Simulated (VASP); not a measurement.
Computed with LDA (Ceperley-Alder, Perdew-Zunger), VASP's LDA PAW potentials (set 64) (plane waves; VASP).

Input for VASP

### INCAR
```
SIGMA=0.05   ! width (eV)
SYSTEM=Ru
LMAXMIX=4
EDIFF=1E-7
ENCUT=400   ! plane-wave cut-off (eV)
PREC=Accurate
ALGO=Normal
ICHARG=11   ! fixed density
LCHARG=F
LWAVE=F
LASPH=T   ! aspherical one-centre terms
LREAL=F   ! projection in real space or not
LORBIT=11   ! lm-projected
NELM=100   ! most electronic steps
ISMEAR=0
```

**KPOINTS**
```
k-points along high-symmetry lines
15
Line-mode
Reciprocal
  0.000000   0.000000   0.000000 ! GAMMA
  0.500000   0.000000   0.500000 ! X

  0.500000   0.000000   0.500000 ! X
  0.625000   0.250000   0.625000 ! U

  0.375000   0.375000   0.750000 ! K
  0.000000   0.000000   0.000000 ! GAMMA

  0.000000   0.000000   0.000000 ! GAMMA
  0.500000   0.500000   0.500000 ! L

  0.500000   0.500000   0.500000 ! L
  0.500000   0.250000   0.750000 ! W

  0.500000   0.250000   0.750000 ! W
  0.500000   0.000000   0.500000 ! X
```

POSCAR:
```
Ru
1.0
  0.0000000000   1.8729724401   1.8729724401
  1.8729724401   0.0000000000   1.8729724401
  1.8729724401   1.8729724401   0.0000000000
Ru
1
Direct
  0.0000000000   0.0000000000   0.0000000000
```

POTCAR, in this order: Ru_pv (LDA.64 set). Program: vasp_std. Read from the step before: CHGCAR.

What VASP printed:

**OSZICAR**
```
       N       E                     dE             d eps       ncg     rms          rms(c)
DAV:   1     0.866900762150E+02    0.86690E+02   -0.76663E+03  1996   0.113E+03
DAV:   2    -0.972626985663E+01   -0.96416E+02   -0.91673E+02  2034   0.319E+02
DAV:   3    -0.109085234377E+02   -0.11823E+01   -0.11560E+01  2345   0.380E+01
DAV:   4    -0.109124877726E+02   -0.39643E-02   -0.39640E-02  2112   0.236E+00
DAV:   5    -0.109125089486E+02   -0.21176E-04   -0.21175E-04  2274   0.167E-01
DAV:   6    -0.109125091462E+02   -0.19755E-06   -0.19590E-06  2220   0.157E-02
DAV:   7    -0.109125091477E+02   -0.15361E-08   -0.19482E-08  1594   0.151E-03
   1 F= -.10912509E+02 E0= -.10911729E+02  d E =-.156031E-02
```

**OUTCAR**
```
 val. band max:       13.5863565703   @ k =   0.3214   0.0000   0.3214

 cond. band min:      13.6359059427   @ k =   0.2946   0.2946   0.5893



 k-point     1 :       0.0000    0.0000    0.0000
  band No.  band energies     occupation
      1     -29.0105      2.00000
      2     -29.0105      2.00000
      3     -29.0105      2.00000
      4       5.0800      2.00000
      5      10.4828      2.00000
      6      10.4828      2.00000
      7      10.4828      2.00000
      8      13.0873      2.00000
      9      13.0873      2.00000
     10      23.2824      0.00000
     11      28.2119      0.00000

 k-point     2 :       0.0357    0.0000    0.0357
  band No.  band energies     occupation
      1     -29.0262      2.00000
      2     -29.0161      2.00000
      3     -29.0161      2.00000
      4       5.1563      2.00000
      5      10.4224      2.00000
      6      10.5255      2.00000
      7      10.5255      2.00000
      8      13.0205      2.00000
      9      13.1086      2.00000
     10      23.2824      0.00000
     11      28.3443      0.00000

 k-point     3 :       0.0714    0.0000    0.0714
  band No.  band energies     occupation
      1     -29.0720      2.00000
      2     -29.0326      2.00000
      3     -29.0326      2.00000
      4       5.3809      2.00000
      5      10.2483      2.00000
      6      10.6530      2.00000
      7      10.6530      2.00000
      8      12.8284      2.00000
      9      13.1717      2.00000
     10      23.2825      0.00000
     11      28.7327      0.00000

 k-point     4 :       0.1071    0.0000    0.1071
  band No.  band energies     occupation
      1     -29.1447      2.00000
      2     -29.0588      2.00000
      3     -29.0588      2.00000
      4       5.7399      2.00000
      5       9.9796      2.00000
      6      10.8639      2.00000
      7      10.8639      2.00000
      8      12.5362      2.00000
      9      13.2746      2.00000
     10      23.2829      0.00000
...
```

The density is held fixed in this step, so its total energy and stress have no physical meaning.

The structure comes from a computed database's Ru entry (Fm-3m); how it stands against other phases isn't given here. It was relaxed first.
